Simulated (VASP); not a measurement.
Level of theory: PBE GGA, VASP's PBE PAW potentials (set 64) (plane waves; VASP).

VASP ran on this input.

### KPOINTS
```
kpoints
0
G
1 1 1
0 0 0
```

### INCAR
```
ALGO = Fast
EDIFF = 1E-6
ENCUT = 400
GGA = PE
ISMEAR = 0
ISPIN = 2
ISYM = 0
LASPH = .TRUE.
LCHARG = .FALSE.
LHYPERFINE = .TRUE.
LMAXMIX = 6
LORBIT = 11
LREAL = Auto
LWAVE = .TRUE.
NELM = 100
NELMIN = 4
NUPDOWN = 1
PREC = Normal
SIGMA = 0.05
SYSTEM = La36HO53
```

### POSCAR
```
La36HO53
1
   11.8208521095     0.0000000000     0.0000000000
   -5.9104260547    10.2371572038     0.0000000000
    0.0000000000     0.0000000000    12.3173448209
La O H
36 53 1
Direct
  0.2224220750   0.1120775861   0.3764138558
  0.1115616009   0.2224166859   0.1240866609
  0.2222274164   0.1111863852   0.8758461556
  0.1115253241   0.2224832505   0.6236265456
  0.2204468778   0.4423454774   0.3790039321
  0.1106835065   0.5561976186   0.1232505522
  0.2226257669   0.4447713452   0.8759463320
  0.1114343762   0.5555606651   0.6238723791
  0.2215253516   0.7778978002   0.3765666058
  0.1112002489   0.8888373538   0.1237812837
  0.2222688612   0.7776382037   0.8760300130
  0.1111206696   0.8889947522   0.6238772903
  0.5557502798   0.1114580128   0.3763215196
  0.4442820236   0.2224045949   0.1240205127
  0.5555142898   0.1110463042   0.8759837230
  0.4437580072   0.2218143089   0.6241964569
  0.5561485594   0.4426503956   0.3791563010
  0.4437111033   0.5537172440   0.1169333373
  0.5554052433   0.4447526500   0.8761473944
  0.4442537333   0.5558612306   0.6225627230
  0.5560110461   0.7803042272   0.3792400003
  0.4433528584   0.8893622134   0.1227157043
  0.5552300456   0.7772396550   0.8759992822
  0.4444241322   0.8884974540   0.6239750066
  0.8891797861   0.1114089554   0.3765347735
  0.7778598971   0.2225239221   0.1237184293
  0.8889301097   0.1111062374   0.8757968041
  0.7779799559   0.2220159320   0.6241579700
  0.8893133592   0.4441225728   0.3762069359
  0.7787610398   0.5559464841   0.1230632725
  0.8889933053   0.4445461845   0.8761003805
  0.7781357565   0.5560312600   0.6243076092
  0.8895223356   0.7786182504   0.3766450460
  0.7781732172   0.8889766218   0.1234852980
  0.8887965637   0.7777119353   0.8759486538
  0.7772415497   0.8884528154   0.6235252853
  0.2221177019   0.1110599701   0.1765253387
  0.1109333679   0.2232487070   0.3228585251
  0.9998140052   0.0000800454   0.0004606173
  0.2223739549   0.1108926568   0.6772340782
  0.1110284083   0.2220327116   0.8234061609
  0.9999123447   0.9998276410   0.4997482544
  0.2260034172   0.4484069828   0.1774060595
  0.1118177722   0.5552481449   0.3234726420
  0.0000416518   0.3332183250   0.0003275529
  0.2216680332   0.4445150415   0.6772700231
  0.1109672991   0.5555638275   0.8231645648
  0.0003820016   0.3336292027   0.4994215774
  0.2224465030   0.7779518112   0.1770330068
  0.1109178561   0.8885619675   0.3229252350
  0.0000324870   0.6667427924   0.0000240558
  0.2220990475   0.7778452275   0.6771471992
  0.1111057521   0.8889434265   0.8232153674
  0.9998400866   0.6665897289   0.4997553666
  0.5554042461   0.1110905547   0.1769609415
  0.4458122545   0.2234166113   0.3235039355
  0.3334412926   0.0001921823   0.0002351007
  0.5557900148   0.1114652358   0.6768802941
  0.4444220818   0.2221216611   0.8231276120
  0.3334588401   0.0000140706   0.4998073051
  0.5562691011   0.4477286168   0.1780118026
  0.3333547220   0.3333385378   0.0004486145
  0.5560335447   0.4442306912   0.6767367762
  0.4444772003   0.5554480494   0.8236855774
  0.3301097841   0.3319053819   0.5005331687
  0.5516642387   0.7730210563   0.1775982321
  0.4450748694   0.8881476749   0.3231874874
  0.3331794711   0.6667160902   0.9999842846
  0.5556196774   0.7783600206   0.6775382643
  0.4444200898   0.8890829408   0.8232468272
  0.3340611248   0.6687023865   0.4995123543
  0.8889339790   0.1107810372   0.1767125685
  0.7776811376   0.2222388609   0.3229607173
  0.6667446538   0.9999284828   0.0004341941
  0.8886089045   0.1114100168   0.6770276308
  0.7777528927   0.2222382913   0.8231446852
  0.6660569916   0.9992760380   0.4992517519
  0.8887464995   0.4441903965   0.1770444867
  0.7765993426   0.5552133782   0.3238096009
  0.6665484413   0.3332123947   0.0001942938
  0.8885846613   0.4443014180   0.6768216492
  0.7778260205   0.5555455728   0.8230250538
  0.6661622504   0.3338724105   0.4992231884
  0.8886136893   0.7780952502   0.1769462951
  0.7754128822   0.8876129227   0.3226139002
  0.6668985251   0.6669493012   0.0002597822
  0.8890297571   0.7775574160   0.6771511202
  0.7779833566   0.8890046766   0.8233975177
  0.6670013830   0.6705860121   0.4997055833
  0.4422341153   0.5529135654   0.3197217520
```

POTCAR, in this order: La O H (PBE.64 set). Program: vasp_gam. Read from the step before: WAVECAR. The INCAR's line for the spin-polarised start is left out here.

The resulting files:

OUTCAR:
```
 ion  position               nearest neighbor table
   1  0.222  0.112  0.376-  38 2.37  56 2.38  50 2.38  37 2.46  65 2.72  42 2.74  60 2.74
   2  0.112  0.222  0.124-  37 2.36  72 2.37  43 2.40  38 2.45  62 2.73  39 2.74  45 2.74
   3  0.222  0.111  0.876-  41 2.36  59 2.37  53 2.37  40 2.45  57 2.74  62 2.74  39 2.75
   4  0.112  0.222  0.624-  46 2.37  40 2.37  75 2.37  41 2.46  65 2.70  48 2.74  42 2.74
   5  0.220  0.442  0.379-  38 2.35  44 2.37  43 2.48  48 2.70  65 2.71  71 2.75
   6  0.111  0.556  0.123-  49 2.36  78 2.37  43 2.38  44 2.47  51 2.73  68 2.74  45 2.74
   7  0.223  0.445  0.876-  64 2.36  47 2.37  41 2.37  46 2.45  68 2.74  62 2.74  45 2.75
   8  0.111  0.556  0.624-  46 2.36  52 2.37  81 2.37  47 2.45  48 2.74  54 2.74  71 2.75
   9  0.222  0.778  0.377-  50 2.36  44 2.37  67 2.38  49 2.46  71 2.73  54 2.73  60 2.73
  10  0.111  0.889  0.124-  37 2.37  49 2.37  84 2.37  50 2.45  57 2.74  51 2.74  39 2.74
  11  0.222  0.778  0.876-  47 2.36  70 2.37  53 2.37  52 2.45  68 2.74  51 2.74  57 2.74
  12  0.111  0.889  0.624-  40 2.36  87 2.37  52 2.37  53 2.46  42 2.74  60 2.74  54 2.74
  13  0.556  0.111  0.376-  56 2.36  73 2.37  67 2.38  55 2.46  83 2.73  77 2.74  60 2.74
  14  0.444  0.222  0.124-  37 2.36  55 2.37  61 2.40  56 2.46  62 2.73  57 2.74  80 2.74
  15  0.556  0.111  0.876-  70 2.36  59 2.37  76 2.37  58 2.45  57 2.74  80 2.74  74 2.74
  16  0.444  0.222  0.624-  40 2.36  63 2.37  58 2.37  59 2.45  60 2.74  83 2.75  65 2.75
  17  0.556  0.443  0.379-  56 2.35  79 2.36  61 2.48  83 2.68  65 2.76  89 2.77
  18  0.444  0.554  0.117-  43 2.35  61 2.36  66 2.37  62 2.67  86 2.70  68 2.70
  19  0.555  0.445  0.876-  64 2.36  82 2.37  59 2.37  63 2.46  86 2.74  62 2.74  80 2.74
  20  0.444  0.556  0.623-  46 2.38  69 2.38  63 2.38  64 2.48  89 2.74  71 2.74  65 2.74
  21  0.556  0.780  0.379-  67 2.34  85 2.35  66 2.48  77 2.69  89 2.70  71 2.71
  22  0.443  0.889  0.123-  49 2.36  55 2.37  66 2.40  67 2.47  57 2.72  68 2.74  74 2.74
  23  0.555  0.777  0.876-  64 2.36  70 2.37  88 2.37  69 2.44  68 2.74  86 2.74  74 2.75
  24  0.444  0.888  0.624-  69 2.36  52 2.37  58 2.37  70 2.45  71 2.72  77 2.74  60 2.74
...
```

File OSZICAR:
```
       N       E                     dE             d eps       ncg     rms          rms(c)
DAV:   1    -0.746548714732E+03   -0.74655E+03   -0.36161E-04  2598   0.225E-02    0.810E-03
RMM:   2    -0.746548718817E+03   -0.40851E-05   -0.44000E-05  1994   0.179E-02    0.515E-03
RMM:   3    -0.746548720410E+03   -0.15927E-05   -0.14664E-05  2225   0.730E-03    0.356E-03
RMM:   4    -0.746548720737E+03   -0.32713E-06   -0.49434E-06  1712   0.614E-03
   1 F= -.74654872E+03 E0= -.74654555E+03  d E =-.633843E-02  mag=     1.0000
```

### OUTCAR
```
------------------------ aborting loop because EDIFF is reached ----------------------------------------
  FORCE on cell =-STRESS in cart. coord.  units (eV):
  Direction    XX          YY          ZZ          XY          YZ          ZX
  --------------------------------------------------------------------------------------
  Total      -32.9660025    -33.5915048    -28.3436648     -0.1937271      0.3419352     -0.0654986
  in kB      -35.4349328    -36.1072810    -30.4664133     -0.2082360      0.3675438     -0.0704040
  external PRESSURE =     -34.0028757 kB  Pullay stress =       0.0000000 kB
  volume of cell :     1490.55
      direct lattice vectors                 reciprocal lattice vectors
    11.820852110  0.000000000  0.000000000     0.084596270  0.048841684  0.000000000
    -5.910426055 10.237157204  0.000000000     0.000000000  0.097683369  0.000000000
     0.000000000  0.000000000 12.317344821     0.000000000  0.000000000  0.081186328
 POSITION                                       TOTAL-FORCE (eV/Angst)
 -----------------------------------------------------------------------------------
      1.96679      1.14736      4.63642         0.047216      0.216163     -0.071675
      0.00418      2.27691      1.52842         0.032592      0.168610      0.059180
      1.96976      1.13823     10.78810        -0.011552     -0.020261      0.110332
      0.00335      2.27760      7.68142         0.032765     -0.043436      0.017195
     -0.00858      4.52836      4.66832         0.046773     -0.052191     -0.116392
     -1.97899      5.69388      1.51812         0.194168     -0.083333      0.114040
      0.00284      4.55319     10.78933        -0.152540     -0.094412     -0.006268
     -1.96635      5.68736      7.68445        -0.081177      0.052252     -0.086611
     -1.97909      7.96346      4.63830         0.096278     -0.027215      0.032866
     -3.93893      9.09917      1.52466        -0.059669      0.036828     -0.022580
     -1.96877      7.96080     10.79036        -0.046276      0.015521      0.028338
     -3.94080      9.10078      7.68451         0.025701     -0.032532     -0.058605
      5.91068      1.14101      4.63528        -0.057731     -0.010707      0.006206
      3.93729      2.27679      1.52760        -0.064536      0.178106      0.122021
      5.91032      1.13680     10.78979         0.012774      0.043859      0.076156
      3.93458      2.27075      7.68844         0.044036     -0.001997     -0.060670
      3.95790      4.53148      4.67020        -0.065938     -0.075322     -0.114070
      1.97234      5.66849      1.44031        -0.022035     -0.009518     -0.122469
      3.93669      4.55300     10.79181         0.150175     -0.096371     -0.084295
      1.96608      5.69044      7.66832         0.043020     -0.034738     -0.145067
      1.96059      7.98810      4.67123         0.028203      0.253764     -0.086207
     -0.01570      9.10454      1.51153         0.225901     -0.124692      0.121971
      1.96947      7.95672     10.78999         0.015715      0.147380      0.044754
      0.00207      9.09569      7.68572        -0.114114      0.035137     -0.060576
      9.85239      1.14051      4.63791        -0.004526     -0.020465     -0.089964
      7.87976      2.27801      1.52388         0.029520     -0.051993     -0.050453
      9.85123      1.13741     10.78749         0.000568      0.010721      0.138910
      7.88418      2.27281      7.68797        -0.066485      0.057765     -0.018665
      7.88749      4.54655      4.63387        -0.085387      0.075223      0.024611
      5.91974      5.69131      1.51581        -0.166883     -0.023964      0.165448
      7.88120      4.55089     10.79123        -0.000442     -0.041108      0.038809
      5.91185      5.69218      7.68981         0.027923     -0.037411     -0.140411
      5.91295      7.97084      4.63927        -0.067502     -0.113829     -0.017005
      3.94444      9.10059      1.52101        -0.181193     -0.102875      0.032094
      5.90972      7.96156     10.78936         0.020129      0.043563      0.074598
      3.93652      9.09523      7.68018         0.074954     -0.015599      0.002369
      1.96921      1.13694      2.17432         0.021113     -0.088921      0.015968
     -0.00817      2.28543      3.97676        -0.211683     -0.204298      0.042092
     11.81818      0.00082      0.00567        -0.002123     -0.008519     -0.007180
      1.97323      1.13523      8.34173        -0.049112     -0.014426      0.036392
      0.00014      2.27298     10.14218         0.013439      0.016847     -0.055331
      5.91041     10.23539      6.15557        -0.027675      0.003971     -0.002145
      0.02128      4.59041      2.18517        -0.041233      0.058424      0.074056
     -1.95997      5.68416      3.98432        -0.035646      0.007697      0.001840
     -1.96897      3.41121      0.00403         0.004458      0.034634     -0.004601
     -0.00697      4.55057      8.34217         0.016520      0.031341      0.013767
     -1.97189      5.68739     10.13920         0.026253      0.001453     -0.018332
     -1.96738      3.41541      6.15155         0.067696     -0.017257     -0.048303
     -1.96852      7.96401      2.18058        -0.018091      0.029334     -0.002643
     -3.94064      9.09635      3.97758        -0.020880      0.040862     -0.030248
     -3.94035      6.82555      0.00030         0.002874     -0.022531      0.003467
     -1.97200      7.96292      8.34066         0.017096      0.014768      0.057523
     -3.94067      9.10025     10.13983         0.004598     -0.000459     -0.024004
      7.87913      6.82398      6.15566         0.008873      0.028125      0.004745
      5.90876      1.13725      2.17969        -0.039524     -0.011999      0.014782
      3.94939      2.28715      3.98471         0.154648     -0.176170      0.019939
      3.94042      0.00197      0.00290         0.024720     -0.012880      0.014608
      5.91110      1.14109      8.33737         0.027307     -0.017429      0.013120
      3.94061      2.27389     10.13875        -0.007026      0.010747     -0.004787
      3.94168      0.00014      6.15630        -0.012598     -0.004699      0.024917
      3.92931      4.58347      2.19263        -0.005332      0.086798      0.042982
      1.97036      3.41244      0.00553         0.020134      0.080266     -0.049577
      3.94720      4.54766      8.33560        -0.059000      0.056931      0.009460
      1.97116      5.68621     10.14562        -0.000330      0.005467      0.036505
      1.94048      3.39777      6.16524         0.041231      0.054444     -0.031080
      1.95226      7.91354      2.18754         0.072595     -0.172107      0.270524
      0.01183      9.09211      3.98081        -0.035053      0.061246     -0.007589
     -0.00211      6.82528     12.31715        -0.012810     -0.013001     -0.111742
      1.96746      7.96819      8.34547         0.008515     -0.019735      0.064746
     -0.00143      9.10168     10.14022         0.004367     -0.021405     -0.013912
     -0.00343      6.84561      6.15267         0.042693     -0.006511     -0.011713
      9.85319      1.13408      2.17663         0.012458      0.004081      0.071477
      7.87933      2.27509      3.97802         0.044198     -0.016659     -0.012166
      1.97149     10.23643      0.00535        -0.022427     -0.026336     -0.007658
      9.84563      1.14052      8.33918         0.014274     -0.018497     -0.026909
      7.88018      2.27509     10.13896        -0.004516      0.012678     -0.034546
      1.96721     10.22975      6.14946         0.021866     -0.116790     -0.032680
      7.88039      4.54725      2.18072         0.000156     -0.000284      0.012807
      5.89852      5.68381      3.98847         0.057938      0.035996      0.006962
      5.90974      3.41115      0.00239        -0.019272      0.029430      0.004243
      7.87782      4.54838      8.33665         0.029108     -0.040463      0.017566
      5.91106      5.68721     10.13748        -0.028227     -0.002034      0.013716
      5.90128      3.41790      6.14910        -0.054828     -0.002866     -0.057187
      5.90530      7.96548      2.17951         0.028710      0.013399      0.017458
      3.91987      9.08663      3.97375         0.011747      0.097231      0.036337
      3.94135      6.82766      0.00320        -0.003008     -0.043695     -0.097364
      5.91339      7.95998      8.34070        -0.038084      0.066362      0.047080
      3.94203      9.10088     10.14207        -0.015161     -0.031274     -0.056505
      3.92108      6.86489      6.15505         0.010054     -0.029734     -0.031021
      1.95963      5.66026      3.93812         0.053579      0.037523     -0.067769
 -----------------------------------------------------------------------------------
    total drift:                                0.009083     -0.003114     -0.001279
  FREE ENERGIE OF THE ION-ELECTRON SYSTEM (eV)
  ---------------------------------------------------
  free  energy   TOTEN  =      -746.5487207371 eV

...
```
(Selected blocks of OUTCAR.)

### OUTCAR
```
 val. band max:        9.3893445835   @ k =   0.0000   0.0000   0.0000

 cond. band min:       9.5115691984   @ k =   0.0000   0.0000   0.0000


 Fermi energy:         9.4504496452

 spin component 1

 k-point     1 :       0.0000    0.0000    0.0000
  band No.  band energies     occupation
      1     -24.0316      1.00000
      2     -23.9693      1.00000
      3     -23.9206      1.00000
      4     -23.9018      1.00000
      5     -23.9000      1.00000
      6     -23.8849      1.00000
      7     -23.8772      1.00000
      8     -23.8760      1.00000
      9     -23.8735      1.00000
     10     -23.8546      1.00000
     11     -23.8485      1.00000
     12     -23.8323      1.00000
     13     -23.8244      1.00000
     14     -23.8209      1.00000
     15     -23.8172      1.00000
     16     -23.8133      1.00000
     17     -23.8090      1.00000
     18     -23.8078      1.00000
     19     -23.8021      1.00000
     20     -23.7986      1.00000
     21     -23.7942      1.00000
     22     -23.7831      1.00000
     23     -23.7760      1.00000
     24     -23.7715      1.00000
     25     -23.7695      1.00000
     26     -23.7669      1.00000
     27     -23.7642      1.00000
     28     -23.7626      1.00000
     29     -23.7586      1.00000
     30     -23.7524      1.00000
     31     -23.7472      1.00000
     32     -23.7443      1.00000
     33     -23.7396      1.00000
     34     -23.7364      1.00000
     35     -23.7204      1.00000
     36     -23.7047      1.00000
     37     -11.4685      1.00000
     38     -11.4649      1.00000
     39     -11.4633      1.00000
     40     -11.4554      1.00000
     41     -11.4159      1.00000
     42     -11.4136      1.00000
     43     -11.4107      1.00000
     44     -11.4090      1.00000
     45     -11.4075      1.00000
     46     -11.3941      1.00000
     47     -11.3809      1.00000
     48     -11.3654      1.00000
     49     -11.3613      1.00000
...
```

This is a single-point run with the atoms and cell held fixed; its electronic steps converged, but forces of up to 0.33 eV/Å remain. At this cut-off the stress carries a Pulay error, which pulls relaxed volumes low.  The supercell is sampled at Γ alone, which is coarse: total energies, pressure and levels can be off, energies of defects by several tenths of an eV. The run has a spin-polarised start.

The cell is a supercell of hexagonal La2O3 (P-3m1) in which one H replaces one O, in the neutral state. The "val. band max" in OUTCAR is the level of the defect's unpaired spin-up electron, so its distance to the "cond. band min" is not the band gap of La2O3.
